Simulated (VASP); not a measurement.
These are PBEsol GGA, VASP's PBE PAW potentials (set 64) (plane waves; VASP) values and carry that method's errors.

A VASP calculation is set up with these files.

**KPOINTS**
```
Automatic mesh
0
Gamma
4 4 4
0 0 0
```

### POSCAR
```
KNbO3
1
    4.0216080000     0.0000000000     0.0000000000
    0.0000000000     4.0216080000     0.0000000000
    0.0000000000     0.0000000000     4.0216080000
K Nb O
1 1 3
Direct
  0.0000000000   0.0000000000   0.0000000000
  0.5000000000   0.5000000000   0.5000000000
  0.5000000000   0.0000000000   0.5000000000
  0.0000000000   0.5000000000   0.5000000000
  0.5000000000   0.5000000000   0.0000000000
```

**INCAR**
```
SYSTEM = KNbO3
PREC = Accurate
ENCUT = 400
EDIFF = 1E-6
NELM = 100
ALGO = Normal
LREAL = .FALSE.
LASPH = .TRUE.
ISMEAR = -1
SIGMA = 0.02
GGA = PS
LMAXMIX = 4
LWAVE = .FALSE.
LCHARG = .FALSE.
ISIF = 2
```

POTCAR, in this order: K_sv Nb_sv O (PBE.64 set). Program: vasp_std.

Output

OUTCAR:
```
 ion  position               nearest neighbor table
   1  0.000  0.000  0.000-   3 2.84   4 2.84   5 2.84   3 2.84   4 2.84   4 2.84   5 2.84   4 2.84
                             3 2.84   5 2.84   3 2.84   5 2.84
   2  0.500  0.500  0.500-   3 2.01   4 2.01   5 2.01   5 2.01   3 2.01   4 2.01
   3  0.500  0.000  0.500-   2 2.01   2 2.01   1 2.84   1 2.84   1 2.84   1 2.84
   4  0.000  0.500  0.500-   2 2.01   2 2.01   1 2.84   1 2.84   1 2.84   1 2.84
   5  0.500  0.500  0.000-   2 2.01   2 2.01   1 2.84   1 2.84   1 2.84   1 2.84
  LATTYP: Found a simple cubic cell.
 ALAT       =     4.0216080000
 Subroutine PRICEL returns:
 Original cell was already a primitive cell.
 Subroutine GETGRP returns: Found 48 space group operations
The static configuration has the point symmetry O_h .
The dynamic configuration has the point symmetry O_h .
 Subroutine INISYM returns: Found 48 space group operations
 Subroutine IBZKPT returns following result:
 Found     10 irreducible k-points:

 Following reciprocal coordinates:
            Coordinates               Weight
  0.000000  0.000000  0.000000      1.000000
  0.250000  0.000000  0.000000      6.000000
  0.500000  0.000000  0.000000      3.000000
  0.250000  0.250000  0.000000     12.000000
  0.500000  0.250000  0.000000     12.000000
...
```

File OSZICAR:
```
       N       E                     dE             d eps       ncg     rms          rms(c)
DAV:   1     0.347345650375E+03    0.34735E+03   -0.20234E+04   480   0.140E+03
DAV:   2    -0.254330407142E+02   -0.37278E+03   -0.36582E+03   624   0.480E+02
DAV:   3    -0.487029506025E+02   -0.23270E+02   -0.23230E+02   840   0.111E+02
DAV:   4    -0.493295483780E+02   -0.62660E+00   -0.62605E+00   712   0.152E+01
DAV:   5    -0.493482211921E+02   -0.18673E-01   -0.18672E-01   744   0.225E+00    0.187E+01
DAV:   6    -0.409564179228E+02    0.83918E+01   -0.49985E+01   688   0.478E+01    0.861E+00
DAV:   7    -0.407247206124E+02    0.23170E+00   -0.38376E+00   648   0.131E+01    0.446E+00
DAV:   8    -0.406942228444E+02    0.30498E-01   -0.49395E-01   832   0.572E+00    0.114E+00
DAV:   9    -0.406852780470E+02    0.89448E-02   -0.74422E-02   712   0.235E+00    0.669E-01
DAV:  10    -0.406851317893E+02    0.14626E-03   -0.15551E-02   696   0.101E+00    0.824E-02
DAV:  11    -0.406850920226E+02    0.39767E-04   -0.10262E-03   680   0.222E-01    0.384E-02
DAV:  12    -0.406851165766E+02   -0.24554E-04   -0.10009E-04   760   0.891E-02    0.185E-02
DAV:  13    -0.406851202610E+02   -0.36843E-05   -0.12817E-05   752   0.339E-02    0.605E-03
DAV:  14    -0.406851198758E+02    0.38516E-06   -0.26472E-06   600   0.153E-02
   1 F= -.40685120E+02 E0= -.40685120E+02  d E =-.168873E-12
```

File OUTCAR:
```
------------------------ aborting loop because EDIFF is reached ----------------------------------------
  FORCE on cell =-STRESS in cart. coord.  units (eV):
  Direction    XX          YY          ZZ          XY          YZ          ZX
  --------------------------------------------------------------------------------------
  Total       -3.9246145     -3.9246145     -3.9246145      0.0000000      0.0000000      0.0000000
  in kB      -96.6737078    -96.6737078    -96.6737078      0.0000000      0.0000000      0.0000000
  external PRESSURE =     -96.6737078 kB  Pullay stress =       0.0000000 kB
  volume of cell :       65.04
      direct lattice vectors                 reciprocal lattice vectors
     4.021608000  0.000000000  0.000000000     0.248656756  0.000000000  0.000000000
     0.000000000  4.021608000  0.000000000     0.000000000  0.248656756  0.000000000
     0.000000000  0.000000000  4.021608000     0.000000000  0.000000000  0.248656756
 POSITION                                       TOTAL-FORCE (eV/Angst)
 -----------------------------------------------------------------------------------
      0.00000      0.00000      0.00000         0.000000      0.000000      0.000000
      2.01080      2.01080      2.01080         0.000000      0.000000      0.000000
      2.01080      0.00000      2.01080         0.000000      0.000000      0.000000
      0.00000      2.01080      2.01080         0.000000      0.000000      0.000000
      2.01080      2.01080      0.00000         0.000000      0.000000      0.000000
 -----------------------------------------------------------------------------------
    total drift:                                0.000000      0.000000      0.000000
  FREE ENERGIE OF THE ION-ELECTRON SYSTEM (eV)
  ---------------------------------------------------
  free  energy   TOTEN  =       -40.6851198758 eV

  energy  without entropy=      -40.6851198758  energy(sigma->0) =      -40.68511988
```
(Selected blocks of OUTCAR.)

At this cut-off the stress carries a Pulay error, which pulls relaxed volumes low.

The structure is a typed KNbO3 crystal (Pm-3m). The cell was not relaxed at this level. The run is one of a series of settings (KPOINTS 4×4×4 Γ-centred mesh against the base run), some of them coarse on purpose.
